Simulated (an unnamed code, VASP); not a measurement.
# Cross-check of Si27C26 (V_C) between VASP and the unnamed code, part 2 of 2

One calculation is typed for both programs; each brings its own data sets. How far apart do they land? Of the first pair: The structure shown is the start of the unnamed-code relaxation below; VASP solves that cell, so the two are compared at the walk's first step.

VASP 6.6.1 and the unnamed code.

So far. Step 3 (VASP: single point, r2SCAN, start cell, pair 1): The run ends at a pressure of 19.54 GPa, with forces up to 2.9 eV/Å.

**4. Comparison**

Known differences besides the potentials themselves: VASP starts from the moments at which the unnamed code ended; VASP keeps PBE cores, the unnamed code makes them for the functional; fixed occupations in the unnamed code, narrow Gaussian smearing in VASP; the cutoff is 500 eV in the unnamed code and 580 eV in VASP (PREC = Accurate, projectors in real space). Total energies have different zeros and are not compared.

Forces on 10 of the 53 atoms, those with the largest forces and the largest differences (eV/Å; atoms numbered as in POSCAR):

```
atom        unnamed x, y, z           VASP x, y, z
Si11  0.193, -2.833, -0.591  0.173, -2.826, -0.600
Si15   0.959, -0.178, 0.315   0.967, -0.174, 0.190
Si17    0.879, 1.136, 0.964    0.917, 1.072, 1.032
Si20   0.095, 2.401, -1.282   0.079, 2.385, -1.277
Si23  -0.220, 1.409, -1.103  -0.304, 1.424, -1.036
 C35  -0.989, 1.318, -1.619  -0.996, 1.296, -1.633
 C38    2.695, 0.094, 0.188    2.703, 0.111, 0.197
 C39  -2.124, 0.276, -0.555  -2.130, 0.286, -0.548
 C43  -1.348, 0.293, -1.733  -1.339, 0.302, -1.708
 C45  -2.287, -0.277, 0.261  -2.268, -0.272, 0.261
```

The forces differ by 20 meV/Å r.m.s., which is 2.1 % of the r.m.s. force of 0.952 eV/Å (both taken over all components). Moments aren't recorded for both runs of this pair, so they may hold unlike magnetic states. The cell carries a charge of +1 e against a uniform background, so its pressure also hangs on how the neutralising background is counted, and in a defect's cell a gap may be the spacing between its levels.

**5. The unnamed code: relaxation, r2SCAN**

This run makes the geometry at which the two programs are then compared.

The structure compared here is the end of the unnamed-code relaxation.

This is the run of step 2 again, met here at its other cell.

**6. VASP: single point, r2SCAN, relaxed atoms in a fixed cell, pair 2**

The same cell, functional and mesh now go to VASP, with its own data sets.

Input file INCAR:

```
SYSTEM = Si27C26
PREC = Accurate
ENCUT = 580
EDIFF = 1E-06
NELM = 200
ISMEAR = 0
SIGMA = 0.01
LREAL = Auto
ALGO = Normal
METAGGA = R2SCAN
LASPH = .TRUE.
NELECT = 211
NBANDS = 142
ISPIN = 2
MAGMOM = 0 0.01 0 0 0.01 0 0 0 0 0.01 0 0 0.01 0.03 0.04 0 0.03 0 0 0 0 0 0.04 0 0 0 0 0 -0 0 -0 0.02 0 -0 0.01 0 -0 0 0.01 0.02 0.02 0.01 0 0 0 0.01 -0 0 0.02 0 0 0 0
LORBIT = 11
LWAVE = .FALSE.
LCHARG = .FALSE.
ISIF = 2
ISYM = 0
NUPDOWN = 1
GGA_COMPAT = .FALSE.
LMIXTAU = .TRUE.
```

Input file POSCAR:

```
Si27C26
1.0
    0.0000000000      6.3388420700      6.3388420700
    6.3388420700      0.0000000000      6.3388420700
    6.3388420700      6.3388420700      0.0000000000
Si C
27 26
Direct
    0.9994429572      0.0002179524      0.0001075128
    0.0007715492      0.0006034599      0.3330863082
    0.0000210520      0.9995425353      0.6678560596
    0.0005755972      0.3324885446      0.0012577406
    0.0006774515      0.3324720076      0.3331211735
    0.0002211587      0.3328273873      0.6676739972
    0.9994273219      0.6672236924      0.0000966299
    0.9967531250      0.6687378216      0.3328147829
    0.0003175317      0.6662585552      0.6676421966
    0.3324029950      0.0006014763      0.0014472077
    0.3324909636      0.0005658592      0.3331897712
    0.3324548107      0.0007654610      0.6668236100
    0.3324340919      0.3324755378      0.0013649670
    0.3288710073      0.3414422002      0.3295197314
    0.3399447774      0.3297518512      0.6680546627
    0.3321338189      0.6687424541      0.9974292829
    0.3295742847      0.6654504731      0.3302513814
    0.3325532479      0.6669598254      0.6668220098
    0.6671886743      0.9995365034      0.0006915015
    0.6661373901      0.0007578731      0.3331393245
    0.6683776377      0.9972360644      0.6690724656
    0.6669970151      0.3328301766      0.0008910026
    0.6673349035      0.3297618060      0.3406188230
    0.6683932234      0.3323750459      0.6690821504
    0.6669602240      0.6662605135      0.0009890750
    0.6661399430      0.6669565396      0.3332380844
    0.6664201090      0.6668361272      0.6671009333
    0.0830596416      0.0832597007      0.0837305902
    0.0833419023      0.0830426395      0.4176142938
    0.0833236579      0.0836402166      0.7503136830
    0.0830327225      0.4169385464      0.0837134969
    0.0811464613      0.4189140496      0.4179110419
    0.0881377296      0.4161112594      0.7466500858
    0.0827400381      0.7504356583      0.0834177913
    0.0813531313      0.7488678201      0.4179605281
    0.0833901806      0.7497457750      0.7503268015
    0.4169323176      0.0830412886      0.0840243847
    0.4158745617      0.0893402319      0.4165585490
    0.4185355656      0.0815221351      0.7496840678
    0.4172300761      0.4189149143      0.0818145794
    0.4186152848      0.4173085210      0.7498822483
    0.4172740318      0.7488752785      0.0820340160
    0.4159805100      0.7452308408      0.4166681944
    0.4165891529      0.7513192060      0.7479523275
    0.7496465192      0.0836358141      0.0839924464
    0.7489882527      0.0815122604      0.4192284301
    0.7502530283      0.0829721386      0.7509291198
    0.7459607898      0.4161178617      0.0888107573
    0.7491742954      0.4173140458      0.4193030309
    0.7508433855      0.4170147475      0.7515162886
    0.7496553990      0.7497405664      0.0840651063
    0.7472710476      0.7513069160      0.4172792042
    0.7508794654      0.7477830140      0.7515628449
```

Input file KPOINTS:

```
Points of the shifted mesh
8
Reciprocal
 0.2500000000  0.2500000000  0.2500000000 1
 0.2500000000  0.2500000000  0.7500000000 1
 0.2500000000  0.7500000000  0.2500000000 1
 0.2500000000  0.7500000000  0.7500000000 1
 0.7500000000  0.2500000000  0.2500000000 1
 0.7500000000  0.2500000000  0.7500000000 1
 0.7500000000  0.7500000000  0.2500000000 1
 0.7500000000  0.7500000000  0.7500000000 1
```

Potentials, in the order of the species: Si and C (PBE family, release 64).

Started as:

```bash
$ export OMP_NUM_THREADS=3
$ mpirun -np 1 vasp_std
```

Numbers of over 12 decimals in the logs are rounded to 6 here.

What it wrote:

```text
[banner, memory and clock lines left out]
running    1 mpi-ranks, on    1 nodes
[...]
Offloading initialized ...    1 GPUs detected
[...]
[... a notice as in an earlier step ...]

 LDA part: xc-table for (None), standard interpolation
 POSCAR, INCAR and KPOINTS ok, starting setup
[...]
entering main loop
       N       E                     dE             d eps       ncg     rms          rms(c)
DAV:   1     0.604400148362E+03    0.60440E+03   -0.10815E+05  4544   0.153E+03
DAV:   2    -0.522115690286E+03   -0.11265E+04   -0.10647E+04  5568   0.260E+02
DAV:   3    -0.597087190912E+03   -0.74972E+02   -0.74149E+02  5480   0.629E+01
DAV:   4    -0.598526475054E+03   -0.14393E+01   -0.14335E+01  5456   0.969E+00
DAV:   5    -0.598559334076E+03   -0.32859E-01   -0.32817E-01  5432   0.139E+00BRMIX: very serious problems
 the old and the new charge density differ
 old charge density:   212.00000 new  211.00000
    0.523E+01
DAV:   6    -0.513703782697E+03    0.84856E+02   -0.13029E+02  5184   0.233E+01    0.298E+01
DAV:   7    -0.514170248703E+03   -0.46647E+00   -0.21746E+01  5256   0.972E+00    0.128E+01
DAV:   8    -0.514462578808E+03   -0.29233E+00   -0.89848E-01  5186   0.256E+00    0.317E+00
DAV:   9    -0.514488830237E+03   -0.26251E-01   -0.15641E-01  5112   0.110E+00    0.903E-01
[...]
DAV:  13    -0.514492567211E+03   -0.69253E-05   -0.96611E-05  5296   0.295E-02    0.314E-02
DAV:  14    -0.514492563705E+03    0.35064E-05   -0.27674E-05  5264   0.139E-02    0.115E-02
DAV:  15    -0.514492563536E+03    0.16906E-06   -0.64016E-06  4936   0.617E-03
   1 F= -.51449256E+03 E0= -.51449256E+03  d E =-.400152E-12  mag=     1.0000
```

From OUTCAR (step 6):

```text
  FREE ENERGIE OF THE ION-ELECTRON SYSTEM (eV)
  ---------------------------------------------------
  free  energy   TOTEN  =      -514.4925635355 eV

  energy  without entropy=     -514.4925635355  energy(sigma->0) =     -514.49256354

 magnetization (x)
# of ion       s       p       d       tot
------------------------------------------
    1        0.000   0.000   0.000   0.001
    2        0.004   0.006   0.000   0.011
    3        0.000   0.000   0.000   0.000
    4        0.003   0.003   0.000   0.006
    5        0.003   0.006   0.000   0.009
    6       -0.000  -0.000   0.000  -0.000
    7        0.000   0.000   0.000   0.000
    8        0.001   0.001   0.000   0.002
    9        0.000  -0.000   0.000   0.000
   10        0.004   0.006   0.000   0.011
   11        0.002   0.001   0.000   0.002
   12        0.000  -0.000   0.000  -0.000
   13        0.003   0.006   0.000   0.009
[...]
--------------------------------------------------
tot          0.133   0.311   0.000   0.444
```

The gap is read on the k-mesh alone, so it is an upper bound where the band edges lie off the mesh.

**7. Side by side**

What differs besides the data sets and the points named for the pairs above, as far as they apply: site moments are counted in spheres of each program's own size. Total energies have different zeros and are not compared.

The two programs side by side:

```
                             quantity  unnamed  VASP  difference
total moment, fixed by the input (μB)    1.00  1.00        0.00
                  moment on Si15 (μB)    0.04  0.08       -0.04
                  moment on Si23 (μB)    0.04  0.08       -0.04
                  moment on Si17 (μB)    0.03  0.06       -0.03
                  moment on Si14 (μB)    0.03  0.06       -0.03
```

The largest component of a force difference here is 25 meV/Å. The cell carries a charge of +1 e against a uniform background, so its pressure also hangs on how the neutralising background is counted, and in a defect's cell a gap may be the spacing between its levels.

**8. What came out**

```yaml
r_m_s_force_difference_single_point_r2scan_start_cell_pair_1: 2.1 % of the r.m.s. force
difference_in_moment_on_si15_single_point_r2scan_relaxed_atoms_in_a_fixed_cell_pair_2: -0.039 μB
```

In words: The r.m.s. force difference is 2.1 % of the r.m.s. force (single point, r2SCAN, start cell, pair 1), within the 3 % picked in this series as the mark of a large difference. Such differences can come from data sets, numerical settings and the points named under the comparisons, not from the functional's error against experiment.

[Lines on the potential files, build, host, timing and source positions are cut from VASP's logs without a mark.]

[Logs are printed without paths, hosts, clocks, repeated set-up lines and the standing remarks that a program may print on its own settings, such as how far it seeks lower states.]

[Hosts, paths, dates, database ids (printed as entryN), source tags and the programs' standing remarks are cut or masked in the printed files.]

[VASP runs that did not converge can be left out without a line of their own.]
